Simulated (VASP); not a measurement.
Computed with PBE GGA with spin-orbit coupling, VASP's PBE PAW potentials (set 64) (plane waves; VASP 6.6.1).

A VASP calculation is set up with these files.

File POSCAR:
```
Au
1
    0.0000000000     2.1169300000     2.1169300000
    2.1169300000     0.0000000000     2.1169300000
    2.1169300000     2.1169300000     0.0000000000
Au
1
Direct
  0.0000000000   0.0000000000   0.0000000000
```

INCAR:
```
SYSTEM = Au
PREC = Accurate
ENCUT = 300
EDIFF = 1E-6
NELM = 100
ALGO = Normal
LREAL = .FALSE.
LASPH = .TRUE.
ISMEAR = 0
SIGMA = 0.136
GGA = PE
LMAXMIX = 6
LWAVE = .FALSE.
LCHARG = .FALSE.
ISIF = 2
LSORBIT = .TRUE.
LNONCOLLINEAR = .TRUE.
MAGMOM = 0.0 0.0 0.0
GGA_COMPAT = .FALSE.
LORBIT = 11
```

File KPOINTS:
```
Regular mesh
0
gamma
13 13 13
0 0 0
```

POTCAR, in this order: Au (PBE.64 set). Program: vasp_ncl.

Q: What will the output report for the number of irreducible k-points (NKPTS), largest plane-wave count, number of space-group operations, FFT grid (NGX, NGY, NGZ)?

A: 
```yaml
number of irreducible k-points (NKPTS): 84
largest_plane_wave_count: 466
number_of_space_group_operations: 48
FFT grid (NGX, NGY, NGZ): 18 × 18 × 18
```

The structure comes from a computed database's Au entry; how it stands against other phases isn't given here. The cell was not relaxed at this level. The run is one of a series of settings (GGA_COMPAT = .FALSE., LNONCOLLINEAR = .TRUE., LSORBIT = .TRUE., MAGMOM = 0.0 0.0 0.0, program vasp_ncl against the base run), some of them coarse on purpose.
